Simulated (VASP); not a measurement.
This is a run with LDA (Ceperley-Alder, Perdew-Zunger) and VASP's LDA PAW potentials (set 64) (plane waves; VASP) whose electronic loop did not converge.

VASP input:

### KPOINTS
```
Automatic mesh
0
Gamma
  3 3 1
```

File POSCAR:
```
CeO2
3.8660710
  1.0000000000   0.0000000000   0.0000000000
 -1.0000000000   1.0000000000   0.0000000000
  0.0000000000   0.0000000000   3.6472687646
Ce O
2 4
direct
 -0.0173320000   0.0017230000   0.6539940000
  0.0110420000   0.5159470000   0.4549020000
  0.4920120000   0.4871850000   0.3469690000
  0.5292640000  -0.0101540000   0.3479910000
  0.5149030000   0.0186840000   0.5483230000
  0.4701130000   0.4866150000   0.5508820000
```

**INCAR**
```
# general
SYSTEM  = CeO2
PREC    = Accurate
ENCUT   = 240
LREAL   = F
LASPH   = T

# electronic loop
EDIFF   = 1E-03
NELM    = 100
ALGO    = Normal
LMAXMIX = 6

# smearing
ISMEAR  = -1
SIGMA   = 0.1

# ions
ISIF    = 2

# output
LWAVE   = F
LCHARG  = F
```

POTCAR, in this order: Ce O (LDA.64 set). Program: vasp_std.

Output

**OSZICAR**
```
...
DAV:  12    -0.112001370802E+03    0.15688E+02   -0.21834E+01   456   0.329E+01    0.369E+02
DAV:  13    -0.106324658701E+03    0.56767E+01   -0.56524E+00   504   0.158E+01    0.321E+02
DAV:  14    -0.103482962324E+03    0.28417E+01   -0.13074E+00   492   0.754E+00    0.300E+02
DAV:  15    -0.882087289373E+02    0.15274E+02   -0.85886E+00   400   0.220E+01    0.199E+02
DAV:  16    -0.852829661111E+02    0.29258E+01   -0.24920E+00   432   0.845E+00    0.239E+02
DAV:  17    -0.833595621955E+02    0.19234E+01   -0.72617E-01   428   0.652E+00    0.184E+02
DAV:  18    -0.812752761364E+02    0.20843E+01   -0.34415E-01   520   0.401E+00    0.180E+02
DAV:  19    -0.815094378783E+02   -0.23416E+00   -0.39572E-02   360   0.129E+00    0.180E+02
DAV:  20    -0.806605106838E+02    0.84893E+00   -0.64988E-01   372   0.612E+00    0.108E+02
DAV:  21    -0.789106121915E+02    0.17499E+01   -0.22786E-01   504   0.363E+00    0.975E+01
DAV:  22    -0.768495654202E+02    0.20610E+01   -0.20711E+00   376   0.978E+00    0.185E+02
DAV:  23    -0.772393501476E+02   -0.38978E+00   -0.17006E+00   448   0.920E+00    0.978E+01
DAV:  24    -0.786487665920E+02   -0.14094E+01   -0.22565E+01   408   0.209E+01    0.494E+02
DAV:  25    -0.750330914371E+02    0.36157E+01   -0.14136E+01   456   0.221E+01    0.176E+02
DAV:  26    -0.787329978579E+02   -0.36999E+01   -0.33391E+00   472   0.949E+00    0.183E+02
DAV:  27    -0.788029340080E+02   -0.69936E-01   -0.90263E+00   372   0.116E+01    0.107E+02
DAV:  28    -0.781201071580E+02    0.68283E+00   -0.14696E+00   400   0.835E+00    0.163E+02
DAV:  29    -0.781079193487E+02    0.12188E-01   -0.16826E-01   384   0.231E+00    0.136E+02
DAV:  30    -0.785463588816E+02   -0.43844E+00   -0.12082E-01   472   0.217E+00    0.120E+02
DAV:  31    -0.794275133260E+02   -0.88115E+00   -0.14233E-01   424   0.277E+00    0.113E+02
DAV:  32    -0.802463391679E+02   -0.81883E+00   -0.80367E-02   476   0.189E+00    0.122E+02
DAV:  33    -0.796561398117E+02    0.59020E+00   -0.10767E-02   408   0.810E-01    0.122E+02
DAV:  34    -0.782892605176E+02    0.13669E+01   -0.53408E-01   400   0.493E+00    0.172E+02
DAV:  35    -0.778789076792E+02    0.41035E+00   -0.15560E-01   448   0.263E+00    0.137E+02
DAV:  36    -0.751116542390E+02    0.27673E+01   -0.65541E-01   352   0.538E+00    0.101E+02
DAV:  37    -0.758581852865E+02   -0.74653E+00   -0.67822E-02   424   0.206E+00    0.107E+02
DAV:  38    -0.758729808784E+02   -0.14796E-01   -0.44993E-03   352   0.382E-01    0.105E+02
DAV:  39    -0.756412496360E+02    0.23173E+00   -0.40407E-02   408   0.144E+00    0.116E+02
DAV:  40    -0.755193441118E+02    0.12191E+00   -0.91763E-02   384   0.189E+00    0.138E+02
DAV:  41    -0.756606815326E+02   -0.14134E+00   -0.31674E-03   272   0.435E-01    0.139E+02
DAV:  42    -0.754280977901E+02    0.23258E+00   -0.19017E-02   328   0.999E-01    0.148E+02
DAV:  43    -0.755172114973E+02   -0.89114E-01   -0.81131E-02   392   0.184E+00    0.126E+02
DAV:  44    -0.754049731764E+02    0.11224E+00   -0.37219E-02   376   0.133E+00    0.143E+02
DAV:  45    -0.755168528560E+02   -0.11188E+00   -0.47206E-03   304   0.505E-01    0.136E+02
DAV:  46    -0.759269390767E+02   -0.41009E+00   -0.60607E-02   496   0.161E+00    0.157E+02
DAV:  47    -0.752280911009E+02    0.69885E+00   -0.26777E-02   408   0.112E+00    0.146E+02
DAV:  48    -0.744172853212E+02    0.81081E+00   -0.27039E-02   424   0.106E+00    0.139E+02
DAV:  49    -0.740196073207E+02    0.39768E+00   -0.12423E-02   496   0.666E-01    0.131E+02
DAV:  50    -0.666620700228E+02    0.73575E+01   -0.35125E+00   392   0.117E+01    0.217E+02
DAV:  51    -0.314801022150E+03   -0.24814E+03   -0.27990E+03   488   0.162E+02    0.665E+03
DAV:  52    -0.299983894841E+03    0.14817E+02   -0.31896E+02   356   0.834E+01    0.142E+03
DAV:  53    -0.204189394078E+03    0.95795E+02   -0.34697E+03   448   0.248E+02    0.675E+03
DAV:  54    -0.777241105579E+02    0.12647E+03   -0.30169E+02   352   0.203E+02    0.622E+02
DAV:  55    -0.164668393832E+03   -0.86944E+02   -0.15299E+02   320   0.117E+02    0.182E+03
DAV:  56    -0.610520163159E+02    0.10362E+03   -0.72582E+01   376   0.694E+01    0.534E+02
DAV:  57    -0.843727388211E+02   -0.23321E+02   -0.32763E+01   448   0.334E+01    0.326E+02
DAV:  58    -0.847778031683E+02   -0.40506E+00   -0.59624E+00   432   0.106E+01    0.335E+02
DAV:  59    -0.831110967309E+02    0.16667E+01   -0.69327E-01   480   0.458E+00    0.333E+02
DAV:  60    -0.694786714795E+02    0.13632E+02   -0.59552E+00   448   0.104E+01    0.404E+02
DAV:  61    -0.845028640765E+02   -0.15024E+02   -0.27287E+01   480   0.326E+01    0.515E+02
DAV:  62    -0.971258939781E+02   -0.12623E+02   -0.10168E+01   476   0.191E+01    0.418E+02
DAV:  63    -0.876305832194E+02    0.94953E+01   -0.31523E+00   448   0.151E+01    0.482E+02
DAV:  64    -0.820799313779E+02    0.55507E+01   -0.31145E+00   448   0.767E+00    0.610E+02
DAV:  65    -0.812975313020E+02    0.78240E+00   -0.74987E+00   480   0.118E+01    0.611E+02
DAV:  66    -0.597264200915E+02    0.21571E+02   -0.17161E+02   476   0.792E+01    0.239E+02
DAV:  67    -0.607728092043E+02   -0.10464E+01   -0.17929E+01   480   0.237E+01    0.293E+02
DAV:  68    -0.606313563750E+02    0.14145E+00   -0.25716E+00   448   0.810E+00    0.325E+02
DAV:  69    -0.607298868760E+02   -0.98531E-01   -0.18459E+00   488   0.618E+00    0.382E+02
DAV:  70    -0.624055761499E+02   -0.16757E+01   -0.14285E+00   432   0.617E+00    0.470E+02
DAV:  71    -0.618983214168E+02    0.50725E+00   -0.39121E+00   404   0.117E+01    0.429E+02
DAV:  72    -0.598051922304E+02    0.20931E+01   -0.92039E-01   456   0.644E+00    0.463E+02
DAV:  73    -0.585034836308E+02    0.13017E+01   -0.17497E+00   400   0.933E+00    0.546E+02
DAV:  74    -0.567277750547E+02    0.17757E+01   -0.61731E-01   440   0.606E+00    0.543E+02
DAV:  75    -0.562665294301E+02    0.46125E+00   -0.38189E-01   432   0.486E+00    0.555E+02
DAV:  76    -0.537509034808E+02    0.25156E+01   -0.77132E-01   448   0.819E+00    0.529E+02
DAV:  77    -0.523264323811E+02    0.14245E+01   -0.49726E-01   464   0.473E+00    0.521E+02
DAV:  78    -0.502429300464E+02    0.20835E+01   -0.10534E+00   400   0.742E+00    0.520E+02
DAV:  79    -0.502327901573E+02    0.10140E-01   -0.17711E-01   512   0.220E+00    0.518E+02
DAV:  80    -0.502274002148E+02    0.53899E-02   -0.13452E-02   396   0.618E-01    0.519E+02
DAV:  81    -0.512034938431E+02   -0.97609E+00   -0.38462E+00   400   0.130E+01    0.374E+02
DAV:  82    -0.501328858010E+02    0.10706E+01   -0.16937E+01   440   0.147E+01    0.480E+02
DAV:  83    -0.483485456530E+02    0.17843E+01   -0.30014E+01   436   0.161E+01    0.372E+02
DAV:  84    -0.487256758494E+02   -0.37713E+00   -0.52364E+00   484   0.585E+00    0.371E+02
DAV:  85    -0.489725922003E+02   -0.24692E+00   -0.11554E+00   448   0.395E+00    0.377E+02
DAV:  86    -0.492852113496E+02   -0.31262E+00   -0.89671E-01   416   0.444E+00    0.353E+02
DAV:  87    -0.489606340097E+02    0.32458E+00   -0.28317E-01   396   0.269E+00    0.351E+02
DAV:  88    -0.485999045846E+02    0.36073E+00   -0.35826E-01   440   0.307E+00    0.338E+02
DAV:  89    -0.485316375240E+02    0.68267E-01   -0.14349E-01   464   0.188E+00    0.345E+02
DAV:  90    -0.485327486472E+02   -0.11111E-02   -0.19569E-02   400   0.607E-01    0.347E+02
DAV:  91    -0.489429263801E+02   -0.41018E+00   -0.27475E+00   440   0.501E+00    0.380E+02
DAV:  92    -0.492118695500E+02   -0.26894E+00   -0.56632E-01   532   0.247E+00    0.383E+02
DAV:  93    -0.492587546466E+02   -0.46885E-01   -0.14449E-01   444   0.839E-01    0.382E+02
DAV:  94    -0.492945049125E+02   -0.35750E-01   -0.73479E-02   320   0.337E-01    0.384E+02
DAV:  95    -0.493098833033E+02   -0.15378E-01   -0.57604E-02   304   0.216E-01    0.384E+02
DAV:  96    -0.184629226106E+03   -0.13532E+03   -0.60374E+02   416   0.974E+01    0.166E+03
DAV:  97    -0.673396757967E+02    0.11729E+03   -0.85588E+01   328   0.619E+01    0.472E+02
DAV:  98    -0.405789260134E+02    0.26761E+02   -0.28290E+02   464   0.622E+01    0.224E+02
DAV:  99    -0.519540313269E+02   -0.11375E+02   -0.11455E+02   504   0.355E+01    0.165E+02
DAV: 100    -0.537257653217E+02   -0.17717E+01   -0.51702E+01   432   0.264E+01
   1 F= -.53725765E+02 E0= -.53495801E+02  d E =-.459928E+00
```

**OUTCAR**
```
------------------------ aborting loop EDIFF was not reached (unconverged)  ----------------------------
  FORCE on cell =-STRESS in cart. coord.  units (eV):
  Direction    XX          YY          ZZ          XY          YZ          ZX
  --------------------------------------------------------------------------------------
  Total      542.5167407    467.2443387     41.6114796     -2.0199255     -9.6078402     -1.8355441
  in kB     4124.2642382   3552.0362267    316.3344544    -15.3556669    -73.0397220    -13.9539820
  external PRESSURE =    2664.2116397 kB  Pullay stress =       0.0000000 kB
  volume of cell :      210.75
      direct lattice vectors                 reciprocal lattice vectors
     3.866071000  0.000000000  0.000000000     0.258660537  0.258660537  0.000000000
    -3.866071000  3.866071000  0.000000000     0.000000000  0.258660537  0.000000000
     0.000000000  0.000000000 14.100600000     0.000000000  0.000000000  0.070918968
 POSITION                                       TOTAL-FORCE (eV/Angst)
 -----------------------------------------------------------------------------------
      3.79240      0.00666      9.22171         0.182877     -0.215971     -1.246110
     -1.95200      1.99469      6.41439         0.446858      0.601070      6.252708
      0.01866      1.88349      4.89247        -2.582076     -0.294169    -10.065154
     -1.78064      3.82681      4.90688         1.423375      0.145784     -0.090426
      1.91842      0.07223      7.73168        -0.005070     -0.850546      2.905702
     -0.06380      1.88129      7.76777         0.534037      0.613833      2.243280
 -----------------------------------------------------------------------------------
    total drift:                               -0.688780     -0.208184      6.279217
  FREE ENERGIE OF THE ION-ELECTRON SYSTEM (eV)
  ---------------------------------------------------
  free  energy   TOTEN  =       -53.7257653217 eV

  energy  without entropy=      -53.2658369383  energy(sigma->0) =      -53.49580113
```
(Selected blocks of OUTCAR.)

### stdout
```
...
DAV:  81    -0.512034938431E+02   -0.97609E+00   -0.38462E+00   400   0.130E+01    0.374E+02
DAV:  82    -0.501328858010E+02    0.10706E+01   -0.16937E+01   440   0.147E+01    0.480E+02
DAV:  83    -0.483485456530E+02    0.17843E+01   -0.30014E+01   436   0.161E+01    0.372E+02
DAV:  84    -0.487256758494E+02   -0.37713E+00   -0.52364E+00   484   0.585E+00    0.371E+02
DAV:  85    -0.489725922003E+02   -0.24692E+00   -0.11554E+00   448   0.395E+00    0.377E+02
DAV:  86    -0.492852113496E+02   -0.31262E+00   -0.89671E-01   416   0.444E+00    0.353E+02
DAV:  87    -0.489606340097E+02    0.32458E+00   -0.28317E-01   396   0.269E+00    0.351E+02
DAV:  88    -0.485999045846E+02    0.36073E+00   -0.35826E-01   440   0.307E+00    0.338E+02
DAV:  89    -0.485316375240E+02    0.68267E-01   -0.14349E-01   464   0.188E+00    0.345E+02
DAV:  90    -0.485327486472E+02   -0.11111E-02   -0.19569E-02   400   0.607E-01    0.347E+02
DAV:  91    -0.489429263801E+02   -0.41018E+00   -0.27475E+00   440   0.501E+00    0.380E+02
DAV:  92    -0.492118695500E+02   -0.26894E+00   -0.56632E-01   532   0.247E+00    0.383E+02
DAV:  93    -0.492587546466E+02   -0.46885E-01   -0.14449E-01   444   0.839E-01    0.382E+02
DAV:  94    -0.492945049125E+02   -0.35750E-01   -0.73479E-02   320   0.337E-01    0.384E+02
DAV:  95    -0.493098833033E+02   -0.15378E-01   -0.57604E-02   304   0.216E-01    0.384E+02
DAV:  96    -0.184629226106E+03   -0.13532E+03   -0.60374E+02   416   0.974E+01    0.166E+03
DAV:  97    -0.673396757967E+02    0.11729E+03   -0.85588E+01   328   0.619E+01    0.472E+02
DAV:  98    -0.405789260134E+02    0.26761E+02   -0.28290E+02   464   0.622E+01    0.224E+02
DAV:  99    -0.519540313269E+02   -0.11375E+02   -0.11455E+02   504   0.355E+01    0.165E+02
DAV: 100    -0.537257653217E+02   -0.17717E+01   -0.51702E+01   432   0.264E+01

 -----------------------------------------------------------------------------
|                                                                             |
|           W    W    AA    RRRRR   N    N  II  N    N   GGGG   !!!           |
|           W    W   A  A   R    R  NN   N  II  NN   N  G    G  !!!           |
|           W    W  A    A  R    R  N N  N  II  N N  N  G       !!!           |
|           W WW W  AAAAAA  RRRRR   N  N N  II  N  N N  G  GGG   !            |
|           WW  WW  A    A  R   R   N   NN  II  N   NN  G    G                |
|           W    W  A    A  R    R  N    N  II  N    N   GGGG   !!!           |
|                                                                             |
|     The electronic self-consistency was not achieved in the given           |
|     number of steps (NELM). The forces and other quantities evaluated       |
|     might not be reliable so examine the results carefully. If you find     |
|     spurious results, we suggest increasing NELM, if you were close to      |
|     convergence or switching to a different ALGO or adjusting the           |
|     density mixing parameters otherwise.                                    |
|                                                                             |
 -----------------------------------------------------------------------------

   1 F= -.53725765E+02 E0= -.53495801E+02  d E =-.459928E+00
```

Convergence was not reached: the energy still jumps by eV between the last steps. The printed energy, forces and stress belong to an unfinished density and are not LDA results for this sheet.

At this cut-off the stress carries a Pulay error, which pulls relaxed volumes low. The cell holds a wide vacuum, so values per volume refer to the whole cell.

The cell is a hypothetical thin sheet of CeO2 with vacuum, its atoms displaced from their ideal sites and not relaxed. The run is not spin-polarised, so no magnetic state was tried.
